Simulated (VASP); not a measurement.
Method: optB86b-vdW, VASP's PBE PAW potentials (set 64) (plane waves; VASP 6.6.1).

Input for VASP

INCAR:
```
SYSTEM=TiSe2
PREC=Accurate; ENCUT=520; LREAL=.False.
LASPH=.True.
EDIFF=1E-7; NELM=100; ALGO=Normal
LMAXMIX=4
ISMEAR=-5
GGA=MK; LUSE_VDW=.True.; AGGAC=0.0
PARAM1=0.1234; PARAM2=1.0
ISIF=2
LWAVE=.False.; LCHARG=.True.; LORBIT=11
NEDOS=601
LEFG=.True.
```

**KPOINTS**
```
Regular mesh
0
Gamma
  11 11 6
```

### POSCAR
```
TiSe2
1.0
  1.7597684611  -3.0480084535   0.0000000000
  1.7597684611   3.0480084535   0.0000000000
  0.0000000000   0.0000000000   6.0084587592
Ti Se
1 2
Cart
  0.0000000000   0.0000000000   0.0000000000
  1.7597684611   1.0160048498   1.5464960965
  1.7597684611  -1.0160048498   4.4619626627
```

POTCAR, in this order: Ti_sv Se (PBE.64 set). Program: vasp_std.

Q: What will the output report for the number of irreducible k-points (NKPTS), largest plane-wave count, number of space-group operations, FFT grid (NGX, NGY, NGZ)?

A: 
```yaml
number of irreducible k-points (NKPTS): 84
largest_plane_wave_count: 1763
number_of_space_group_operations: 12
FFT grid (NGX, NGY, NGZ): 28 × 28 × 48
```

The compound is TiSe2 in the 1T layered structure. It was relaxed first.
